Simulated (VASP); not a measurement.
Data:

```
CELL_PARAMETERS angstrom
      7.89216     0.00000     0.00000
      0.00000     7.89216     0.00000
      0.00000     0.00000    11.83823
ATOMIC_POSITIONS crystal
  Sr 0.01049 0.99251 0.00689
  Sr 0.01107 0.99613 0.34465
  Sr 0.01572 0.99414 0.67000
  Sr 0.01123 0.49227 0.00787
  Sr 0.01031 0.49522 0.34351
  Sr 0.01208 0.49521 0.67192
  Sr 0.51058 0.99229 0.00718
  Sr 0.50612 0.99631 0.34499
  Sr 0.50736 0.99220 0.67109
  Sr 0.51066 0.49320 0.00648
  Sr 0.50692 0.49579 0.34423
  Sr 0.50908 0.49556 0.67392
  Ti 0.26362 0.23855 0.17607
  Ti 0.26581 0.24909 0.51201
  Ti 0.26275 0.23792 0.84289
  Ti 0.26264 0.73945 0.17650
  Ti 0.26350 0.73329 0.51045
  Ti 0.26261 0.73832 0.84178
  Ti 0.76205 0.23834 0.17701
  Ti 0.76237 0.24163 0.51105
  Ti 0.76308 0.23800 0.84238
  Ti 0.76286 0.73911 0.17691
  Ti 0.76035 0.74091 0.51042
  Ti 0.76305 0.73954 0.84257
  O  0.23499 0.00324 0.15895
  O  0.99509 0.25537 0.15649
  O  0.24700 0.26059 0.99710
  O  0.22729 0.00900 0.49429
  O  0.99230 0.25504 0.48754
  O  0.25327 0.24968 0.32903
  O  0.23319 0.00354 0.83451
  O  0.99529 0.25951 0.82403
  O  0.24757 0.24693 0.66771
  O  0.23202 0.50388 0.16538
  O  0.99563 0.75760 0.15555
  O  0.24688 0.75072 0.99653
  O  0.99309 0.75600 0.49138
  O  0.24987 0.75977 0.32996
  O  0.23344 0.50385 0.82694
  O  0.99499 0.76058 0.82185
  O  0.25056 0.76316 0.66651
  O  0.73217 0.00326 0.16338
  O  0.49564 0.25756 0.15343
  O  0.74924 0.25184 0.99678
  O  0.73922 0.00415 0.49602
  O  0.49900 0.24898 0.49008
  O  0.74631 0.25645 0.32998
  O  0.73265 0.00416 0.82646
  O  0.49554 0.26033 0.82422
  O  0.74884 0.25934 0.66536
  O  0.73507 0.50428 0.16008
  O  0.49561 0.75530 0.15451
  O  0.74965 0.75965 0.99633
  O  0.73395 0.50340 0.49430
  O  0.49906 0.76247 0.48933
  O  0.74916 0.75402 0.33012
  O  0.73390 0.50455 0.83130
  O  0.49559 0.75962 0.82489
  O  0.74499 0.75179 0.66483
  N  0.23695 0.50013 0.49760
```
Cell charge -1.

Method: PBE GGA, VASP's PBE PAW potentials (set 64) (plane waves; VASP). Settings: PREC = Normal, LREAL = Auto, ISYM = 0, NELECT = 384.0, EDIFF = 1E-5, 400 eV cut-off, 1×1×1 Γ-centred mesh, Gaussian smearing of 0.050 eV, potentials Sr_sv Ti O N.

At this cut-off the stress carries a Pulay error, which pulls relaxed volumes low. The cell is charged, with a uniform compensating background. The supercell is sampled at Γ alone, which is coarse: total energies, pressure and levels can be off, energies of defects by several tenths of an eV.

Problem. The ions are relaxed. Give the cell that the relaxation ends in.

Solution. 
```
CELL_PARAMETERS angstrom
      7.89216     0.00000     0.00000
      0.00000     7.89216     0.00000
      0.00000     0.00000    11.83823
ATOMIC_POSITIONS crystal
  Sr 0.00886 0.99245 0.00656
  Sr 0.00466 0.99330 0.34265
  Sr 0.01296 0.98509 0.66746
  Sr 0.00907 0.49193 0.00495
  Sr 0.01116 0.49525 0.34205
  Sr 0.02107 0.49323 0.66889
  Sr 0.50905 0.99204 0.00571
  Sr 0.50552 0.99469 0.34104
  Sr 0.51505 0.99135 0.66902
  Sr 0.50763 0.49202 0.00494
  Sr 0.50302 0.49042 0.33968
  Sr 0.50851 0.48639 0.67239
  Ti 0.26327 0.23921 0.17492
  Ti 0.26439 0.24270 0.51123
  Ti 0.26215 0.23441 0.84213
  Ti 0.26075 0.73760 0.17534
  Ti 0.26740 0.73453 0.50949
  Ti 0.26563 0.73912 0.84101
  Ti 0.76026 0.23675 0.17595
  Ti 0.76451 0.24240 0.51080
  Ti 0.76606 0.23750 0.84170
  Ti 0.76372 0.73943 0.17582
  Ti 0.75553 0.73368 0.51014
  Ti 0.76328 0.73596 0.84221
  O  0.26439 0.00558 0.15124
  O  0.99445 0.23627 0.15454
  O  0.25459 0.26896 0.99670
  O  0.20865 0.00936 0.49274
  O  0.99249 0.27886 0.49239
  O  0.24334 0.24593 0.32829
  O  0.20600 0.00553 0.83891
  O  0.99514 0.29339 0.83349
  O  0.24264 0.24093 0.66752
  O  0.21008 0.50642 0.16806
  O  0.99451 0.79047 0.16789
  O  0.23389 0.74174 0.99638
  O  0.99047 0.73885 0.49515
  O  0.25448 0.76240 0.32970
  O  0.26843 0.50569 0.82047
  O  0.99519 0.73116 0.81984
  O  0.25483 0.76798 0.66683
  O  0.70958 0.00568 0.16853
  O  0.49506 0.28969 0.16479
  O  0.73806 0.23971 0.99652
  O  0.76124 0.00532 0.49542
  O  0.49825 0.23012 0.49147
  O  0.75169 0.26137 0.32967
  O  0.76907 0.00528 0.81830
  O  0.49568 0.23177 0.82336
  O  0.75042 0.26425 0.66560
  O  0.76371 0.50637 0.15129
  O  0.49446 0.73587 0.15256
  O  0.75885 0.76986 0.99671
  O  0.71152 0.50178 0.49404
  O  0.49991 0.78696 0.49445
  O  0.73999 0.74560 0.33002
  O  0.70820 0.50609 0.83800
  O  0.49555 0.79290 0.83581
  O  0.73726 0.74376 0.66552
  N  0.25571 0.50133 0.49722
```
Cell charge -1.

Problem. How much energy does the relaxation gain?

Solution. The energy (σ→0) changes by -4.1 meV/atom, in 95 ionic steps. The first 25 steps are listed here; the energy falls further after them.

```json
[
 {"step": "1", "E(σ→0) (eV)": "-469.9774", "max force (eV/Å)": "0.169", "pressure (GPa)": "1.83", "volume (Å³)": "737.36"},
 {"step": "2", "E(σ→0) (eV)": "-469.9838", "max force (eV/Å)": "0.212", "pressure (GPa)": "1.84", "volume (Å³)": "737.36"},
 {"step": "3", "E(σ→0) (eV)": "-469.9842", "max force (eV/Å)": "0.146", "pressure (GPa)": "1.84", "volume (Å³)": "737.36"},
 {"step": "4", "E(σ→0) (eV)": "-469.9899", "max force (eV/Å)": "0.090", "pressure (GPa)": "1.83", "volume (Å³)": "737.36"},
 {"step": "5", "E(σ→0) (eV)": "-469.9901", "max force (eV/Å)": "0.139", "pressure (GPa)": "1.83", "volume (Å³)": "737.36"},
 {"step": "6", "E(σ→0) (eV)": "-469.9945", "max force (eV/Å)": "0.090", "pressure (GPa)": "1.80", "volume (Å³)": "737.36"},
 {"step": "7", "E(σ→0) (eV)": "-469.9952", "max force (eV/Å)": "0.133", "pressure (GPa)": "1.77", "volume (Å³)": "737.36"},
 {"step": "8", "E(σ→0) (eV)": "-469.9988", "max force (eV/Å)": "0.095", "pressure (GPa)": "1.82", "volume (Å³)": "737.36"},
 {"step": "9", "E(σ→0) (eV)": "-469.9983", "max force (eV/Å)": "0.198", "pressure (GPa)": "1.85", "volume (Å³)": "737.36"},
 {"step": "10", "E(σ→0) (eV)": "-469.9991", "max force (eV/Å)": "0.136", "pressure (GPa)": "1.83", "volume (Å³)": "737.36"},
 {"step": "11", "E(σ→0) (eV)": "-470.0028", "max force (eV/Å)": "0.099", "pressure (GPa)": "1.86", "volume (Å³)": "737.36"},
 {"step": "12", "E(σ→0) (eV)": "-470.0043", "max force (eV/Å)": "0.126", "pressure (GPa)": "1.90", "volume (Å³)": "737.36"},
 {"step": "13", "E(σ→0) (eV)": "-470.0075", "max force (eV/Å)": "0.085", "pressure (GPa)": "1.90", "volume (Å³)": "737.36"},
 {"step": "14", "E(σ→0) (eV)": "-470.0090", "max force (eV/Å)": "0.104", "pressure (GPa)": "1.90", "volume (Å³)": "737.36"},
 {"step": "15", "E(σ→0) (eV)": "-470.0124", "max force (eV/Å)": "0.070", "pressure (GPa)": "1.86", "volume (Å³)": "737.36"},
 {"step": "16", "E(σ→0) (eV)": "-470.0141", "max force (eV/Å)": "0.105", "pressure (GPa)": "1.82", "volume (Å³)": "737.36"},
 {"step": "17", "E(σ→0) (eV)": "-470.0178", "max force (eV/Å)": "0.078", "pressure (GPa)": "1.83", "volume (Å³)": "737.36"},
 {"step": "18", "E(σ→0) (eV)": "-470.0194", "max force (eV/Å)": "0.115", "pressure (GPa)": "1.83", "volume (Å³)": "737.36"},
 {"step": "19", "E(σ→0) (eV)": "-470.0219", "max force (eV/Å)": "0.096", "pressure (GPa)": "1.84", "volume (Å³)": "737.36"},
 {"step": "20", "E(σ→0) (eV)": "-470.0253", "max force (eV/Å)": "0.130", "pressure (GPa)": "1.87", "volume (Å³)": "737.36"},
 {"step": "21", "E(σ→0) (eV)": "-470.0285", "max force (eV/Å)": "0.086", "pressure (GPa)": "1.85", "volume (Å³)": "737.36"},
 {"step": "22", "E(σ→0) (eV)": "-470.0325", "max force (eV/Å)": "0.153", "pressure (GPa)": "1.78", "volume (Å³)": "737.36"},
 {"step": "23", "E(σ→0) (eV)": "-470.0356", "max force (eV/Å)": "0.121", "pressure (GPa)": "1.79", "volume (Å³)": "737.36"},
 {"step": "24", "E(σ→0) (eV)": "-470.0386", "max force (eV/Å)": "0.113", "pressure (GPa)": "1.79", "volume (Å³)": "737.36"},
 {"step": "25", "E(σ→0) (eV)": "-470.0394", "max force (eV/Å)": "0.257", "pressure (GPa)": "1.80", "volume (Å³)": "737.36"}
]
```

The cell is a supercell with a defect, built from SrTiO3 (cubic perovskite, the ideal cubic form; the compound distorts at low or room temperature): N_O, charge -1. The run is not spin-polarised, so no state with unpaired spins was tried.
